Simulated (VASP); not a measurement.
CsPbCl₃ (cubic perovskite) is relaxed at rising pressure, each step from the one before. Symmetry mostly holds the structure type, and other phases were not tried. The mesh follows the cell, and a change of mesh leaves a small step in the series.

Consider the following.

CsPbCl$_{3}$ is modelled in the cubic space group Pm-3m (No. 221), the cubic perovskite structure, Pearson symbol cP5. Conventional cell: a = b = c = 5.7308 Å, α = β = γ = 90.00°. Cs on 1a has 12 Cl at 4.052 Å (cuboctahedral). Pb on 1b sees 6 Cl at 2.865 Å (octahedral). Cl on 3c is surrounded by 2 Pb at 2.865 Å and 4 Cs at 4.052 Å (octahedral). (Neighbours: up to the widest gap in distance over summed covalent radii, below 1.35, at either atom; cation-cation and far metal-metal contacts left out.)

Computed with PBE GGA, VASP's PBE PAW potentials (set 64) (plane waves; VASP 6.6.1). Settings: 500 eV cut-off, 4×4×4 Γ-centred mesh, Gaussian smearing of 0.050 eV up to 10 GPa and first-order Methfessel–Paxton smearing of 0.1 eV from 20 GPa (k-meshes at each pressure in the table), potentials Cs_sv Pb_d Cl.

```json
[
 {"P (GPa)": "0", "V (Å³/atom)": "37.64", "H − H(0) (eV/atom)": "0.000", "space group": "Pm-3m", "k-mesh": "4×4×4"},
 {"P (GPa)": "5", "V (Å³/atom)": "32.27", "H − H(0) (eV/atom)": "1.083", "space group": "Pm-3m", "k-mesh": "4×4×4"},
 {"P (GPa)": "10", "V (Å³/atom)": "[?]", "H − H(0) (eV/atom)": "[?]", "space group": "Pm-3m", "k-mesh": "4×4×4"},
 {"P (GPa)": "20", "V (Å³/atom)": "25.74", "H − H(0) (eV/atom)": "3.740", "space group": "Pm-3m", "k-mesh": "6×6×6"},
 {"P (GPa)": "30", "V (Å³/atom)": "[?]", "H − H(0) (eV/atom)": "[?]", "space group": "Pm-3m", "k-mesh": "6×6×6"},
 {"P (GPa)": "45", "V (Å³/atom)": "21.32", "H − H(0) (eV/atom)": "7.362", "space group": "Pm-3m", "k-mesh": "7×7×7"}
]
```

Problem. Fill in the missing entries.

Solution. 
- 10, V (Å³/atom): 29.36
- 10, H − H(0) (eV/atom): 2.042
- 30, V (Å³/atom): 23.58
- 30, H − H(0) (eV/atom): 5.275

Pressures at which the relaxation failed are left out.

The compound is CsPbCl3 in the cubic perovskite structure, the ideal cubic form; the compound distorts at low or room temperature.
